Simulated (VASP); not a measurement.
# K2TeCl6 in VASP: a series of runs, part 2 of 2

VASP 6.6.1. The steps go on from the part before.

## Step 3: Single point, PBE

Contents of INCAR:

```
SYSTEM = K2TeCl6
ALGO     = Normal         ! electronic algorithm
EDIFF    = 1E-7           ! SCF threshold, eV
ENCUT    = 520            ! plane-wave cutoff, eV
GGA      = PE             ! functional
ISIF     = 2              ! what is computed and relaxed
ISMEAR   = -1             ! smearing method
LASPH    = .TRUE.         ! aspherical terms in the spheres
LCHARG   = .FALSE.        ! write CHGCAR
LREAL    = .FALSE.        ! projectors in reciprocal space
LWAVE    = .FALSE.        ! write WAVECAR
NBANDS   = 43             ! bands
NELM     = 100            ! most SCF steps
PREC     = Accurate       ! precision mode
SIGMA    = 0.05           ! smearing width, eV
```

Contents of KPOINTS:

```
k-points
0
G
  2 3 3
  0 0 0
```

Contents of POSCAR:

```
K2TeCl6
1.0
    7.3777730000     -0.3526120000      0.1263640000
   -0.4301830000      5.4193780000     -1.4910160000
   -0.4723630000      0.3961280000      6.5242670000
Te K Cl
1 2 6
Direct
    0.2494389292      0.4512788353      0.3881386006
    0.8747664010      0.4694631005      0.9320096821
    0.2402576348      0.0012416203      0.7707254102
    0.6661091708      0.8554169155      0.7195640657
    0.1481328590      0.9254283543      0.2458936494
    0.4950021750      0.9439409474      0.3637230973
    0.6351533599      0.4271152860      0.4456097836
    0.3956197267      0.5941674173      0.0229734673
    0.8282117325      0.0831705880      0.2560903056
```

Potentials or basis: VASP PAW PBE potentials, release 64 (Te, K_sv, Cl).

The run is started by

```
$ cat potpaw_PBE.64/Te/POTCAR potpaw_PBE.64/K_sv/POTCAR potpaw_PBE.64/Cl/POTCAR > POTCAR
$ mpirun -np 1 vasp_std > vasp.out
```

OUTCAR:

```text
SYSTEM = K2TeCl6
   EDIFF = 1E-7
   ENCUT = 520
   GGA = PE
   ISIF = 2
   ISMEAR = -1
   LASPH = .TRUE.
   LREAL = .FALSE.
   NELM = 100
   PREC = Accurate

 ion  position               nearest neighbor table
   1  0.249  0.451  0.388-   7 2.88   8 2.90   5 2.91   6 3.16   5 3.16   3 3.59
   2  0.875  0.469  0.932-
   3  0.240  0.001  0.771-   1 3.59
   4  0.666  0.855  0.720-
   5  0.148  0.925  0.246-   6 2.62   9 2.63   1 2.91   1 3.16
   6  0.495  0.944  0.364-   5 2.62   8 2.66   9 2.67   1 3.16
   7  0.635  0.427  0.446-   1 2.88
   8  0.396  0.594  0.023-   6 2.66   1 2.90
   9  0.828  0.083  0.256-   5 2.63   6 2.67

  LATTYP: Found a triclinic cell.
 ALAT       =    15.4482519444
 B/A-ratio  =     0.9882506988
 C/A-ratio  =     1.1313290626
 COS(alpha) =     0.0016924797
 COS(beta)  =     0.6091720183
 COS(gamma) =     0.7914718313

  Lattice vectors:

 A1 = (  -6.9897700000, -10.0900160000,   9.3799350000)
 A2 = (  -0.5145430000,  -4.6271220000,  14.5395500000)
 A3 = ( -13.4228170000, -10.5296600000,  -3.7949630000)

Analysis of symmetry for initial positions (statically):
=====================================================================
 Subroutine PRICEL returns:
 Original cell was already a primitive cell.

 Routine SETGRP: Setting up the symmetry group for a
 triclinic supercell.

 Subroutine GETGRP returns: Found  1 space group operations
 (whereof  1 operations were pure point group operations)
 out of a pool of  2 trial point group operations.

The static configuration has the point symmetry C_1 .

Analysis of symmetry for dynamics (positions and initial velocities):
=====================================================================
 Subroutine PRICEL returns:
[... 130 lines left out ...]
  Fermi-wavevector in a.u.,A,eV,Ry     =   1.030942  1.948198 14.460835  1.062841
  Thomas-Fermi vector in A             =   2.165065
   LORBIT       =      0    0 simple, 1 ext, 2 COOP (PROOUT), +10 PAW based schemes
   GGA     = PE    functional components
   LHFCALC =     F    Hartree Fock is set to
   AEXX    =    0.0000 exact exchange contribution
   IVDW    =     0    specifies the selected vdW correction
   LEPSILON=     F    determine dielectric tensor
   LRPA    =     F    only Hartree local field effects (RPA)
 non-spin polarized calculation
  energy-cutoff  :      520.00
  volume of cell :      264.28
 maximum number of plane-waves:      7153
 NGX is ok and might be reduce to    56
   NGX = 27   NGY = 21   NGZ = 25

 number of electron      65.9999996 magnetization

 Free energy of the ion-electron system (eV)
  ---------------------------------------------------
  ext. energy  EPLUGINS =         0.00000000
  ---------------------------------------------------
  free energy    TOTEN  =       -19.16533176 eV

  energy without entropy =      -19.09578873  energy(sigma->0) =      -19.13056024

 E-fermi :   1.4999     XC(G=0):  -7.9914

 val. band max:        1.4789680180   @ k =   0.5000  -0.0000  -0.0000
 cond. band min:       1.5043454415   @ k =   0.5000   0.3333   0.3333
 fundamental gap:      0.0253774235
 Fermi energy:         1.4998607908

 k-point     1 :       0.0000    0.0000    0.0000
  band No.  band energies     occupation
      1     -28.5982      2.00000
      2     -28.4815      2.00000
      3     -14.6072      2.00000
      4     -13.6793      2.00000
      5     -12.9958      2.00000
      6     -12.5882      2.00000
[... 449 lines left out ...]
     42       8.0502      0.00000
     43       8.3091      0.00000

------------------------ aborting loop because EDIFF is reached ----------------------------------------

  FORCE on cell =-STRESS in cart. coord.  units (eV):
  Direction    XX          YY          ZZ          XY          YZ          ZX
  --------------------------------------------------------------------------------------
  -------------------------------------------------------------------------------------
  Total        3.5004645      4.7247390      3.6196840     -2.4224465      2.9182771      0.2388372
  in kB       21.2212273     28.6432730     21.9439843    -14.6858473     17.6917728      1.4479276
  external PRESSURE =      23.9361615 kB  Pullay stress =       0.0000000 kB

 VOLUME and BASIS-vectors are now :
 -----------------------------------------------------------------------------
  energy-cutoff  :      520.00
  volume of cell :      264.28
      direct lattice vectors                 reciprocal lattice vectors
     7.377773000 -0.352612000  0.126364000     0.136022329  0.013284841  0.009041540
    -0.430183000  5.419378000 -1.491016000     0.008894291  0.182359953 -0.010428229
    -0.472363000  0.396128000  6.524267000    -0.000601875  0.041418121  0.150715601

 POSITION                                       TOTAL-FORCE (eV/Angst)
 -----------------------------------------------------------------------------------
      1.46283      2.51145      1.89098         0.637598      0.421162     -0.754041
      5.81163      2.60494      5.49124        -0.552469      0.006845      0.086571
      1.40797      0.22732      5.05693         0.426924      0.085113      0.142020
      4.20652      4.68599      3.50336         0.710180      0.735432      1.030915
      0.57864      5.06042      0.24317        -0.681617      0.390280      0.325757
      3.07414      5.08511      1.02815        -0.946416     -0.206617      0.801406
      4.29179      2.26726      2.35070        -0.379008     -0.016080     -0.108431
      2.65234      3.08962     -0.68604        -0.109697     -1.800229     -1.277574
      5.95361      0.26014      1.65145         0.894505      0.384093     -0.246623
 -----------------------------------------------------------------------------------
    total drift:                                0.000267     -0.000303     -0.000284

  FREE ENERGIE OF THE ION-ELECTRON SYSTEM (eV)
  ---------------------------------------------------
  free  energy   TOTEN  =       -19.1653317567 eV

  energy  without entropy=      -19.0957887328  energy(sigma->0) =      -19.13056024
```

stdout:

```text
POSCAR found type information on POSCAR TeK Cl
 POSCAR found :  3 types and       9 ions
 scaLAPACK will be used
 LDA part: xc-table for (Slater+PW92), standard interpolation
 POSCAR, INCAR and KPOINTS ok, starting setup
 FFT: planning ... GRIDC
 FFT: planning ... GRID_SOFT
 FFT: planning ... GRID
 WAVECAR not read
 entering main loop
```

Wall time 94 s (1 thread of Intel Xeon 6975P-C (Granite Rapids), shared host); peak memory 0.38 GiB.

Results:

* Free energy: -19.1653 eV
* Pressure: 2.4 GPa
* Largest force: 2.210 eV/Å
* Band gap on the k mesh: zero (bands 33 and 34 overlap by 0.07 eV)

Forces in eV/Å, atoms in the order of the input:
```
Te   0.638  0.421 -0.754
K   -0.552  0.007  0.087
K    0.427  0.085  0.142
Cl   0.710  0.735  1.031
Cl  -0.682  0.390  0.326
Cl  -0.946 -0.207  0.801
Cl  -0.379 -0.016 -0.108
Cl  -0.110 -1.800 -1.278
Cl   0.895  0.384 -0.247
```

Stress tensor (GPa, compression positive):
```
 2.12 -1.47  0.14
-1.47  2.86  1.77
 0.14  1.77  2.19
```

Caveat: the k points lie up to 0.43 Å⁻¹ apart; spin-orbit coupling is left out, which moves the levels of the heavy elements.

## Step 4: Single point, PBE

Contents of INCAR:

```
PREC = Accurate
ENCUT = 520
EDIFF = 1E-7
ISMEAR = -1
SIGMA = 0.05
LREAL = False
LASPH = True
NELM = 100
ALGO = Normal
ISIF = 2
LWAVE = False
LCHARG = False
GGA = PE
NBANDS = 43
```

Contents of KPOINTS:

```
regular mesh
0
Gamma
  2 3 3
```

Contents of POSCAR:

```
K2TeCl6
1.0
    7.3777730000     -0.3526120000      0.1263640000
   -0.4301830000      5.4193780000     -1.4910160000
   -0.4723630000      0.3961280000      6.5242670000
Te K Cl
1 2 6
Direct
    0.2493753485      0.4510787600      0.3886911100
    0.8733744852      0.4713741400      0.9328769487
    0.2399280140      0.0001989427      0.7707416577
    0.6689213628      0.8569553707      0.7208594605
    0.1470092121      0.9249876160      0.2441525865
    0.4928214345      0.9435337991      0.3644262418
    0.6333150075      0.4270301323      0.4448808643
    0.3957400149      0.5933541121      0.0235415233
    0.8283277425      0.0812093848      0.2535214585
```

The run is started by

```
$ cat potpaw_PBE.64/Te/POTCAR potpaw_PBE.64/K_sv/POTCAR potpaw_PBE.64/Cl/POTCAR > POTCAR
$ mpirun -np 1 vasp_std > vasp.out
```

Wall time 92 s (1 thread of Intel Xeon 6975P-C (Granite Rapids), shared host); peak memory 0.38 GiB.

It converged, with:

* Free energy: -19.2212 eV
* Pressure: 2.3 GPa
* Largest force: 2.226 eV/Å
* Band gap on the k mesh: zero (bands 33 and 34 overlap by 0.05 eV)

Forces in eV/Å, atoms in the order of the input:
```
Te   0.711  0.435 -0.742
K   -0.554 -0.006  0.086
K    0.423  0.093  0.141
Cl   0.697  0.741  0.963
Cl  -0.650  0.381  0.334
Cl  -0.922 -0.178  0.861
Cl  -0.423 -0.038 -0.127
Cl  -0.110 -1.810 -1.291
Cl   0.828  0.383 -0.225
```

Stress tensor (GPa, compression positive):
```
 1.87 -1.43  0.14
-1.43  2.92  1.80
 0.14  1.80  2.17
```

Levels at points of the mesh, in eV from the Fermi level:
```tsv
k point	band 30	band 31	band 32	band 33	band 34	band 35	band 36	band 37
(0.00, 0.00, 0.00)	-1.03	-0.69	-0.33	0.06	0.28	0.58	0.95	3.32
(0.50, 0.00, 0.00)	-0.85	-0.79	-0.48	-0.02	0.05	0.52	0.66	3.86
```

Caveat: the k points lie up to 0.43 Å⁻¹ apart; spin-orbit coupling is left out, which moves the levels of the heavy elements.

## Step 5: Molecular dynamics, PBE

Contents of INCAR:

```
SYSTEM = K2TeCl6
PREC = Accurate
ENCUT = 520
EDIFF = 1E-5
ISMEAR = -1
SIGMA = 0.05
LREAL = .FALSE.
LASPH = .TRUE.
NELM = 100
ALGO = Normal
ISIF = 2
LWAVE = .FALSE.
LCHARG = .FALSE.
GGA = PE
NBANDS = 43
IBRION = 0
NSW = 20
POTIM = 0.5
TEBEG = 300.0
TEEND = 300.0
ISYM = 0
NELMIN = 4
RANDOM_SEED = 397159 0 0
MDALGO = 3
LANGEVIN_GAMMA = 10 10 10
```

Contents of KPOINTS:

```
Automatic mesh
0
G
  2 3 3
  0 0 0
```

Contents of POSCAR:

```
K2TeCl6
1.0
    7.3777730000     -0.3526120000      0.1263640000
   -0.4301830000      5.4193780000     -1.4910160000
   -0.4723630000      0.3961280000      6.5242670000
Te K Cl
1 2 6
Direct
    0.2490810000      0.4520340000      0.3866380000
    0.8770920000      0.4658520000      0.9300070000
    0.2416530000      0.0032560000      0.7703420000
    0.6617950000      0.8537610000      0.7183120000
    0.1488090000      0.9265070000      0.2495000000
    0.4991330000      0.9431050000      0.3641730000
    0.6389570000      0.4274720000      0.4473750000
    0.3945300000      0.5922150000      0.0183470000
    0.8283240000      0.0868510000      0.2606510000
```

The run is started by

```
$ cat potpaw_PBE.64/Te/POTCAR potpaw_PBE.64/K_sv/POTCAR potpaw_PBE.64/Cl/POTCAR > POTCAR
$ mpirun -np 1 vasp_std > vasp.out
```

Run time: 7.2 min. Hardware: 1 thread of Intel Xeon 6975P-C (Granite Rapids), shared host; peak memory 0.5 GiB.

The path:
```csv
step,potential energy change (eV),largest force (eV/Å),pressure (GPa),volume (Å³),temperature (K)
1,0.0000,2.0783,2.40,264.28,301
2,0.0046,2.0760,2.40,264.28,299
3,0.0085,2.0737,2.41,264.28,292
4,0.0112,2.0711,2.41,264.28,282
5,0.0123,2.0664,2.41,264.28,276
6,0.0136,2.0606,2.42,264.28,267
7,0.0141,2.0547,2.42,264.28,259
8,0.0134,2.0481,2.42,264.28,261
9,0.0120,2.0417,2.41,264.28,268
10,0.0094,2.0341,2.41,264.28,277
11,0.0054,2.0255,2.41,264.28,283
12,0.0010,2.0187,2.40,264.28,282
13,-0.0040,2.0113,2.40,264.28,287
14,-0.0092,2.0039,2.39,264.28,296
15,-0.0155,1.9969,2.38,264.28,298
16,-0.0224,1.9882,2.37,264.28,297
17,-0.0306,1.9799,2.37,264.28,295
18,-0.0397,1.9701,2.36,264.28,288
19,-0.0490,1.9607,2.35,264.28,284
20,-0.0579,1.9510,2.34,264.28,280
```

Caveat: the k points lie up to 0.43 Å⁻¹ apart; spin-orbit coupling is left out, which moves the levels of the heavy elements.

## Step 6: The runs side by side

| task | cell | gap on the mesh (eV) | pressure (GPa) | largest force (eV/Å) |
| --- | --- | --- | --- | --- |
| single point | as given, atomic positions A | none | 2.4 | 2.16 |
| single point | as given, atomic positions B | none | 2.4 | 2.21 |
| single point | as given, atomic positions C | none | 2.3 | 2.23 |
| molecular dynamics | as given, atomic positions D | - | - | - |

Alike in all rows: level PBE; potentials or basis VASP PAW PBE potentials, release 64 (Te, K_sv, Cl); no spin polarisation; k mesh 2 × 3 × 3; cutoff (eV) 520; smearing fermi-dirac 0.05 eV.

Caveats: all runs use coarse meshes; spin-orbit coupling is left out, which moves the levels of the heavy elements.

Total energies depend on the potentials used, so only differences within one code and one set of settings carry meaning.

The gap in the log of VASP goes by the Fermi energy; the results here count the filled bands.